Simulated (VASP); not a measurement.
Consider the following.

```yaml
crystal:
  lattice:
    - [5.14429, 0.00000, 0.00000]
    - [0.00000, 5.14429, 0.00000]
    - [0.00000, 0.00000, 5.14429]
  atoms:
    - { symbol: Sr, position: [0.00000, 0.50000, 0.50000] }
    - { symbol: Sr, position: [0.50000, 0.00000, 0.50000] }
    - { symbol: Sr, position: [0.50000, 0.50000, 0.00000] }
    - { symbol: Sb, position: [0.00000, 0.00000, 0.00000] }
    - { symbol: N, position: [0.50000, 0.50000, 0.50000] }
```

All values below come from PBEsol GGA, VASP's PBE PAW potentials (set 64) (plane waves; VASP). Settings: 520 eV cut-off, 5×5×5 Γ-centred mesh, tetrahedra with Blöchl corrections, potentials Sr_sv Sb N.

Unless said otherwise, spin-orbit coupling is left out, though it shifts the bands of the heavy elements here.

Q: Tabulate the total density of states (states/eV per cell) against energy (eV; zero at the valence-band maximum or, without a gap, the Fermi level).

A: 
```
E (eV) | DOS (states/eV)
    -9.95 |  0.00
    -9.57 |  0.00
    -9.28 |  0.00
    -8.90 |  0.00
    -8.61 | ##### 1.83
    -8.22 |  0.00
    -7.84 |  0.00
    -7.55 |  0.00
    -7.17 |  0.00
    -6.78 |  0.00
    -6.50 |  0.00
    -6.11 |  0.00
    -5.82 |  0.00
    -5.44 |  0.00
    -5.06 |  0.00
    -4.77 |  0.00
    -4.38 |  0.00
    -4.10 |  0.00
    -3.71 |  0.00
    -3.33 |  0.00
    -3.04 |  0.00
    -2.66 | ################ 6.26
    -2.27 | ######## 2.98
    -1.98 | ###### 2.18
    -1.60 | ############################## 11.6
    -1.31 | ################## 7.12
    -0.93 | ############ 4.75
    -0.54 | ##### 1.90
    -0.26 | # 0.30
     0.13 |  0.00
     0.42 |  0.13
     0.80 | # 0.47
     1.18 | ## 0.92
     1.47 | ##### 2.02
     1.86 | ########## 3.85
     2.24 | ################# 6.63
     2.53 | ############### 5.67
     2.91 | ################ 6.14
     3.20 | # 0.57
     3.59 |  0.00
```
The run held only 24 bands, so higher empty states are missing: the upper part of the conduction band is incomplete, and the fall to zero at the end of the table is no real gap.

Within 2 eV below the valence-band maximum the largest weight inside VASP's projection spheres is N p, then Sb p.

The structure comes from a computed database's Sr3SbN entry (Pm-3m); how it stands against other phases isn't given here. It was relaxed first.
